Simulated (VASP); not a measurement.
# PtSeS in VASP: notebook, part 2 of 2

VASP 6.6.1.

### 5 Single point, PBE+D3(BJ) (the lower layer alone in the bilayer's cell)

The input, INCAR:

```
ALGO     = Normal         # electronic algorithm
DIPOL    = 0.5 0.5 0.258
EDIFF    = 1E-6           # SCF threshold, eV
ENCUT    = 520            # plane-wave cutoff, eV
GGA      = PE             # functional
IDIPOL   = 3            
ISIF     = 2              # what is computed and relaxed
ISMEAR   = 0              # smearing method
IVDW     = 12             # dispersion correction
LASPH    = True           # aspherical terms in the spheres
LCHARG   = False          # write CHGCAR
LDIPOL   = True         
LREAL    = False          # projectors in reciprocal space
LWAVE    = False          # write WAVECAR
NBANDS   = 18             # bands
NELM     = 100            # most SCF steps
PREC     = Accurate       # precision mode
SIGMA    = 0.1            # smearing width, eV
```

The input, KPOINTS:

```
k-points
0
Gamma
  12 12 1
```

The input, POSCAR:

```
PtSeS
1.0
    3.4773378628      0.0000000000      0.0000000000
   -1.7386689314      3.0114629267      0.0000000000
    0.0000000000      0.0000000000     23.4142535417
Pt S Se
1 1 1
Direct
    0.0000000000      0.0000000000      0.2618712729
    0.3333333333      0.6666666667      0.3184866328
    0.3333333333      0.6666666667      0.1921906241
```

Potentials or basis: VASP PAW PBE potentials, release 64 (Pt, S, Se).

On the command line:

```sh
$ cat potpaw_PBE.64/Pt/POTCAR potpaw_PBE.64/S/POTCAR potpaw_PBE.64/Se/POTCAR > POTCAR
$ mpirun -np 1 vasp_std > vasp.out
```

OUTCAR:

```text
EDIFF = 1E-6
   ENCUT = 520
   GGA = PE
   ISIF = 2
   ISMEAR = 0
   IVDW = 12
   LASPH = True
   LREAL = False
   NELM = 100
   PREC = Accurate
 IVDW          = 12

 ion  position               nearest neighbor table
   1  0.000  0.000  0.262-   2 2.41   2 2.41   2 2.41   3 2.59   3 2.59   3 2.59
   2  0.333  0.667  0.318-   1 2.41   1 2.41   1 2.41
   3  0.333  0.667  0.192-   1 2.59   1 2.59   1 2.59

  LATTYP: Found a hexagonal cell.
 ALAT       =     3.4773378628
 C/A-ratio  =     6.7333846941

  Lattice vectors:

 A1 = (   3.4773378628,   0.0000000000,   0.0000000000)
[... 595 lines left out ...]
  --------------------------------------------------------------------------------------
  -------------------------------------------------------------------------------------
  Total      -0.05617    -0.05617    -0.12833     0.00000     0.00000     0.00000
  in kB      -0.36702    -0.36702    -0.83857     0.00000     0.00000     0.00000
  external pressure =       -0.52 kB  Pullay stress =        0.00 kB

 VOLUME and BASIS-vectors are now :
 -----------------------------------------------------------------------------
  energy-cutoff  :      520.00
  volume of cell :      245.19
      direct lattice vectors                 reciprocal lattice vectors
     3.477337863  0.000000000  0.000000000     0.287576313  0.166032261  0.000000000
    -1.738668931  3.011462927  0.000000000     0.000000000  0.332064523  0.000000000
     0.000000000  0.000000000 23.414253542     0.000000000  0.000000000  0.042709028

 POSITION                                       TOTAL-FORCE (eV/Angst)
 -----------------------------------------------------------------------------------
      0.00000      0.00000      6.13152         0.000000     -0.000000      0.090876
     -0.00000      2.00764      7.45713        -0.000000      0.000000     -0.085820
     -0.00000      2.00764      4.50000         0.000000     -0.000000     -0.005056
 -----------------------------------------------------------------------------------
    total drift:                                0.000000     -0.000000     -0.000028

  FREE ENERGIE OF THE ION-ELECTRON SYSTEM (eV)
  ---------------------------------------------------
  free  energy   TOTEN  =       -14.1945438246 eV

  energy  without entropy=      -14.1821195063  energy(sigma->0) =      -14.18833167

 vacuum level on the upper side and lower side of the slab         2.878         2.586
```

OSZICAR:

```text
N       E                     dE             d eps       ncg     rms          rms(c)
DAV:   1     0.162059324005E+03    0.16206E+03   -0.74503E+03   684   0.893E+02
DAV:   2     0.238033460201E+01   -0.15968E+03   -0.15027E+03  1006   0.170E+02
DAV:   3    -0.137800732393E+02   -0.16160E+02   -0.15945E+02   804   0.638E+01
[... 15 lines left out ...]
DAV:  19    -0.132933854399E+02   -0.37517E-05   -0.19964E-07   666   0.159E-03    0.851E-04
DAV:  20    -0.132933890556E+02   -0.36157E-05   -0.16919E-07   672   0.115E-03    0.756E-04
DAV:  21    -0.132933901267E+02   -0.10711E-05   -0.14303E-08   732   0.485E-04    0.531E-04
DAV:  22    -0.132933913377E+02   -0.12110E-05   -0.28439E-08   676   0.525E-04    0.223E-04
DAV:  23    -0.132933915356E+02   -0.19788E-06   -0.35987E-09   750   0.267E-04
   1 F= -.14194544E+02 E0= -.14188332E+02  d E =-.124243E-01
```

stdout:

```text
POSCAR found type information on POSCAR PtS Se
 POSCAR found :  3 types and       3 ions
 scaLAPACK will be used
 LDA part: xc-table for (Slater+PW92), standard interpolation
 POSCAR, INCAR and KPOINTS ok, starting setup
 FFT: planning ... GRIDC
 FFT: planning ... GRID_SOFT
 FFT: planning ... GRID
 WAVECAR not read
 entering main loop
```

Wall time 89 s (1 thread of AMD EPYC 9R45 (Zen 5), shared host); peak memory 0.4 GiB.

Results:

| Item | Value |
| --- | --- |
| Free energy | -14.1945 eV |
| Largest force | 0.091 eV/Å |
| Band gap on the k mesh | none (metal or under the smearing width) |
| Dispersion energy per atom | -0.300 eV |

Forces in eV/Å, atoms in the order of the input:
```
Pt   0.000  0.000  0.091
S    0.000  0.000 -0.086
Se   0.000  0.000 -0.005
```

Levels at points of the mesh, in eV from the Fermi level:
| k point | band 8 | band 9 | band 10 | band 11 | band 12 | band 13 | band 14 | band 15 |
| --- | --- | --- | --- | --- | --- | --- | --- | --- |
| (0.00, 0.00, 0.00) | -2.98 | -1.70 | 0.50 | 0.50 | 0.83 | 0.83 | 3.00 | 4.33 |
| (0.50, 0.00, 0.00) | -3.27 | -2.76 | -2.04 | -1.58 | 0.89 | 1.30 | 3.15 | 6.07 |

The run has no spin-orbit coupling, so splittings on Pt are missing.

### 6 Single point, PBE+D3(BJ)

This run uses another cell than the first one, of 112.06 Å³/atom, 1.003 times its volume.

The input, INCAR:

```
SYSTEM = PtSeS
  PREC = Accurate
  ENCUT = 520
  EDIFF = 1E-6
  ISMEAR = 0
  SIGMA = 0.1
  LREAL = .FALSE.
  LASPH = .TRUE.
  NELM = 80
  ALGO = Normal
  ISIF = 2
  LWAVE = .FALSE.
  LCHARG = .TRUE.
  LDIPOL = .TRUE.
  IDIPOL = 3
  DIPOL = 0.5 0.5 0.500
  GGA = PE
  IVDW = 12
  LELF = .TRUE.
  LVHAR = .TRUE.
  LVACPOTAV = .TRUE.
  NBANDS = 18
```

The input, KPOINTS:

```
regular mesh
0
G
  9 9 1
  0 0 0
```

The input, POSCAR:

```
PtSeS
1.0
    3.4829596935      0.0000000000      0.0000000000
   -1.7414798467      3.0163315749      0.0000000000
    0.0000000000      0.0000000000     32.0000000000
Pt S Se
1 1 1
Direct
    0.0000000000      0.0000000000      0.5031719651
    0.3333333333      0.6666666667      0.5444964023
    0.3333333333      0.6666666667      0.4523316326
```

Potentials or basis: VASP PAW PBE potentials, release 64 (Pt, S, Se).

On the command line:

```sh
$ cat potpaw_PBE.64/Pt/POTCAR potpaw_PBE.64/S/POTCAR potpaw_PBE.64/Se/POTCAR > POTCAR
$ mpirun -np 1 vasp_std > vasp.out
```

Run time: 81 s. Hardware: 1 thread of AMD EPYC 9R45 (Zen 5), shared host; peak memory 0.45 GiB.

It converged, with:

```yaml
Free_energy: -14.1790 eV
Largest_force: 0.036 eV/Å
Band_gap_on_the_k_mesh: none (metal or under the smearing width)
Dispersion_energy_per_atom: -0.299 eV
Work_function_of_the_upper_face: 5.04 eV
Work_function_of_the_lower_face: 4.71 eV
```

Forces on the atoms (eV/Å):
```
Pt   0.000  0.000  0.031
S    0.000  0.000 -0.036
Se   0.000  0.000  0.005
```

Levels at points of the mesh, in eV from the Fermi level:
```csv
k point,band 7,band 8,band 9,band 10,band 11,band 12,band 13,band 14,band 15,band 16
"(0.00, 0.00, 0.00)",-4.38,-2.95,-1.65,0.51,0.51,0.83,0.83,3.00,4.32,4.65
```

### 7 Single point, PBE+D3(BJ)

This run uses another cell than the first one, of 95.69 Å³/atom, 0.857 times its volume.

The input, INCAR:

```
SYSTEM = PtSeS
PREC     = Accurate       ! precision mode
ENCUT    = 520            ! plane-wave cutoff, eV
EDIFF    = 1E-6           ! SCF threshold, eV
ISMEAR   = 0              ! smearing method
SIGMA    = 0.1            ! smearing width, eV
LREAL    = .FALSE.        ! projectors in reciprocal space
LASPH    = .TRUE.         ! aspherical terms in the spheres
NELM     = 60             ! most SCF steps
ALGO     = Normal         ! electronic algorithm
ISIF     = 2              ! what is computed and relaxed
LWAVE    = .FALSE.        ! write WAVECAR
LCHARG   = .TRUE.         ! write CHGCAR
LDIPOL   = .TRUE.       
IDIPOL   = 3            
DIPOL    = 0.5 0.5 0.500
GGA      = PE             ! functional
IVDW     = 12             ! dispersion correction
LELF     = .TRUE.         ! ELF
LVHAR    = .TRUE.       
LVACPOTAV= .TRUE.       
NBANDS   = 18             ! bands
```

KPOINTS is that of step 6.

The input, POSCAR:

```
PtSeS
1.0
    3.2185841600      0.0000000000      0.0000000000
   -1.6092920800      2.7873756468      0.0000000000
    0.0000000000      0.0000000000     32.0000000000
Pt S Se
1 1 1
Direct
    0.0000000000      0.0000000000      0.5000000000
    0.3333333333      0.6666666667      0.5472137024
    0.3333333333      0.6666666667      0.4527862976
```

Potentials or basis: VASP PAW PBE potentials, release 64 (Pt, S, Se).

On the command line:

```sh
$ cat potpaw_PBE.64/Pt/POTCAR potpaw_PBE.64/S/POTCAR potpaw_PBE.64/Se/POTCAR > POTCAR
$ mpirun -np 1 vasp_std > vasp.out
```

OUTCAR:

```text
SYSTEM = PtSeS
   PREC = Accurate
   ENCUT = 520
   EDIFF = 1E-6
   ISMEAR = 0
   LREAL = .FALSE.
   LASPH = .TRUE.
   NELM = 60
   ISIF = 2
   GGA = PE
   IVDW = 12
 IVDW          = 12

 ion  position               nearest neighbor table
   1  0.000  0.000  0.500-   2 2.39   3 2.39   2 2.39   3 2.39   2 2.39   3 2.39
   2  0.333  0.667  0.547-   1 2.39   1 2.39   1 2.39
   3  0.333  0.667  0.453-   1 2.39   1 2.39   1 2.39

  LATTYP: Found a hexagonal cell.
 ALAT       =     3.2185841600
 C/A-ratio  =     9.9422598289

  Lattice vectors:

 A1 = (   3.2185841600,   0.0000000000,   0.0000000000)
 A2 = (  -1.6092920800,   2.7873756468,   0.0000000000)
 A3 = (   0.0000000000,   0.0000000000,  32.0000000000)

Analysis of symmetry for initial positions (statically):
=====================================================================
 Subroutine PRICEL returns:
 Original cell was already a primitive cell.

 Routine SETGRP: Setting up the symmetry group for a
 hexagonal supercell.

 Subroutine GETGRP returns: Found  6 space group operations
 (whereof  6 operations were pure point group operations)
 out of a pool of 24 trial point group operations.

The static configuration has the point symmetry C_3v.

Analysis of symmetry for dynamics (positions and initial velocities):
=====================================================================
 Subroutine PRICEL returns:
 Original cell was already a primitive cell.

 Routine SETGRP: Setting up the symmetry group for a
 hexagonal supercell.

 Subroutine GETGRP returns: Found  6 space group operations
 (whereof  6 operations were pure point group operations)
 out of a pool of 24 trial point group operations.

The dynamic configuration has the point symmetry C_3v.

 Subroutine INISYM returns: Found  6 space group operations
 (whereof  6 operations are pure point group operations),
 and found     1 'primitive' translations

----------------------------------------------------------------------------------------

                                     Primitive cell

[... 106 lines left out ...]
   AEXX    =    0.0000 exact exchange contribution
   IVDW    =    12    specifies the selected vdW correction
   LEPSILON=     F    determine dielectric tensor
   LRPA    =     F    only Hartree local field effects (RPA)
 non-spin polarized calculation
 Gauss-broadening in eV      SIGMA  =   0.10
  energy-cutoff  :      520.00
  volume of cell :      287.08
 maximum number of plane-waves:      7842
 NGX is ok and might be reduce to    24
   NGX = 11   NGY = 11   NGZ =119

 dipolmoment           0.000000      0.000000     -0.087187 electrons x Angstroem

 number of electron      22.0000001 magnetization

 dipolmoment           0.000000      0.000000      0.032761 electrons x Angstroem

 Free energy of the ion-electron system (eV)
  ---------------------------------------------------
  ext. energy  EPLUGINS =         0.00000000
  ---------------------------------------------------
  free energy    TOTEN  =       -12.49146562 eV

  energy without entropy =      -12.47907712  energy(sigma->0) =      -12.48527137

 E-fermi :  -2.4922     XC(G=0):  -2.4658

 val. band max:       -2.5998251983   @ k =   0.2222  -0.0000   0.0000
 cond. band min:      -2.4606033335   @ k =   0.2222   0.2222   0.0000
 fundamental gap:      0.1392218648
 Fermi energy:        -2.4921715212

 k-point     1 :       0.0000    0.0000    0.0000
  band No.  band energies     occupation
      1     -18.9502      2.00000
      2     -16.9362      2.00000
      3     -10.4012      2.00000
      4      -8.1603      2.00000
      5      -8.1603      2.00000
      6      -7.4869      2.00000
[... 229 lines left out ...]
      5      -8.5098      2.00000
      6      -8.1145      2.00000
[... 10 lines left out ...]
     17       6.5255      0.00000
     18       6.8542      0.00000

------------------------ aborting loop because EDIFF is reached ----------------------------------------

 Edisp (eV)   -1.05172

 E8    (eV) :    -0.4658

  FORCE on cell =-STRESS in cart. coord.  units (eV):
  Direction    XX          YY          ZZ          XY          YZ          ZX
  --------------------------------------------------------------------------------------
  -------------------------------------------------------------------------------------
  Total       7.92932     7.92932     6.10185     0.00000     0.00000    -0.00000
  in kB      44.25235    44.25235    34.05350     0.00000     0.00000    -0.00000
  external pressure =       40.85 kB  Pullay stress =        0.00 kB

 VOLUME and BASIS-vectors are now :
 -----------------------------------------------------------------------------
  energy-cutoff  :      520.00
  volume of cell :      287.08
      direct lattice vectors                 reciprocal lattice vectors
     3.218584160  0.000000000  0.000000000     0.310695620  0.179380200  0.000000000
    -1.609292080  2.787375647  0.000000000     0.000000000  0.358760399  0.000000000
     0.000000000  0.000000000 32.000000000     0.000000000  0.000000000  0.031250000

 POSITION                                       TOTAL-FORCE (eV/Angst)
 -----------------------------------------------------------------------------------
      0.00000      0.00000     16.00000        -0.000000     -0.000000      1.911237
     -0.00000      1.85825     17.51084        -0.000000     -0.000000      1.071452
     -0.00000      1.85825     14.48916         0.000000      0.000000     -2.982689
 -----------------------------------------------------------------------------------
    total drift:                                0.000000     -0.000000     -0.000496

  FREE ENERGIE OF THE ION-ELECTRON SYSTEM (eV)
  ---------------------------------------------------
  free  energy   TOTEN  =       -13.5431844087 eV

  energy  without entropy=      -13.5307959086  energy(sigma->0) =      -13.53699016

 vacuum level on the upper side and lower side of the slab         2.701         2.040
```

OSZICAR:

```text
N       E                     dE             d eps       ncg     rms          rms(c)
DAV:   1     0.181854759004E+03    0.18185E+03   -0.72271E+03   432   0.880E+02
DAV:   2     0.552779112067E+01   -0.17633E+03   -0.16441E+03   660   0.162E+02
DAV:   3    -0.129874608596E+02   -0.18515E+02   -0.18348E+02   534   0.670E+01
[... 25 lines left out ...]
DAV:  29    -0.124914652873E+02    0.53452E-04   -0.12175E-04   556   0.575E-02    0.399E-02
DAV:  30    -0.124914629523E+02    0.23350E-05   -0.12226E-05   578   0.179E-02    0.299E-02
DAV:  31    -0.124914641338E+02   -0.11814E-05   -0.12768E-06   412   0.578E-03    0.173E-02
DAV:  32    -0.124914651644E+02   -0.10306E-05   -0.56937E-07   446   0.398E-03    0.529E-03
DAV:  33    -0.124914656191E+02   -0.45468E-06   -0.13029E-07   460   0.242E-03
   1 F= -.13543184E+02 E0= -.13536990E+02  d E =-.123885E-01
```

stdout:

```text
POSCAR found type information on POSCAR PtS Se
 POSCAR found :  3 types and       3 ions
 scaLAPACK will be used
 LDA part: xc-table for (Slater+PW92), standard interpolation
 POSCAR, INCAR and KPOINTS ok, starting setup
 FFT: planning ... GRIDC
 FFT: planning ... GRID_SOFT
 FFT: planning ... GRID
 WAVECAR not read
 entering main loop
 -----------------------------------------------------------------------------
|                                                                             |
|           W    W    AA    RRRRR   N    N  II  N    N   GGGG   !!!           |
|           W    W   A  A   R    R  NN   N  II  NN   N  G    G  !!!           |
|           W    W  A    A  R    R  N N  N  II  N N  N  G       !!!           |
|           W WW W  AAAAAA  RRRRR   N  N N  II  N  N N  G  GGG   !            |
|           WW  WW  A    A  R   R   N   NN  II  N   NN  G    G                |
|           W    W  A    A  R    R  N    N  II  N    N   GGGG   !!!           |
|                                                                             |
|     Did not find any points to average over, which means that no vacuum     |
|     field-free region was found. Please increase the size of  your cell     |
|     in the dimension of the dipole correction to obtain accurate            |
|     workfunction values.                                                    |
|                                                                             |
 -----------------------------------------------------------------------------
```

Wall time 96 s (1 thread of AMD EPYC 9R45 (Zen 5), shared host); peak memory 0.39 GiB.

Results:

```
Free energy                     : -13.5432 eV
Largest force                   : 2.983 eV/Å
Band gap on the k mesh          : none (metal or under the smearing width)
Dispersion energy per atom      : -0.351 eV
Work function of the upper face : 5.19 eV
Work function of the lower face : 4.53 eV
```

Forces on the atoms (eV/Å):
```
Pt   0.000  0.000  1.911
S    0.000  0.000  1.071
Se   0.000  0.000 -2.983
```

Levels at points of the mesh, in eV from the Fermi level:
```csv
k point,band 8,band 9,band 10,band 11,band 12,band 13,band 14,band 15
"(0.00, 0.00, 0.00)",-3.36,-2.86,0.67,0.67,1.53,1.53,3.60,4.41
```

The run has no spin-orbit coupling, so splittings on Pt are missing.

### 8 The runs side by side

```tsv
cell	k mesh	mesh quality	gap on the mesh (eV)	largest force (eV/Å)	work function (eV)
P3m1, 111.7 Å³/atom	15 × 15 × 1	not flagged	none	0.04	5.03
P3m1, 112.06 Å³/atom	15 × 15 × 1	not flagged	none	0.03	-
P3m1, 95.69 Å³/atom	6 × 6 × 1	coarse	none	2.62	-
the lower layer alone in the bilayer's cell	12 × 12 × 1	not flagged	none	0.09	-
P3m1, 112.06 Å³/atom	9 × 9 × 1	not flagged	none	0.04	5.04
P3m1, 95.69 Å³/atom	9 × 9 × 1	not flagged	none	2.98	5.19
```

Alike in all rows: task single point; level PBE+D3(BJ); potentials or basis VASP PAW PBE potentials, release 64 (Pt, S, Se); no spin polarisation; cutoff (eV) 520; smearing gaussian 0.1 eV.

Caveats: some runs use coarse meshes.

Total energies depend on the potentials used, so only differences within one code and one set of settings carry meaning.
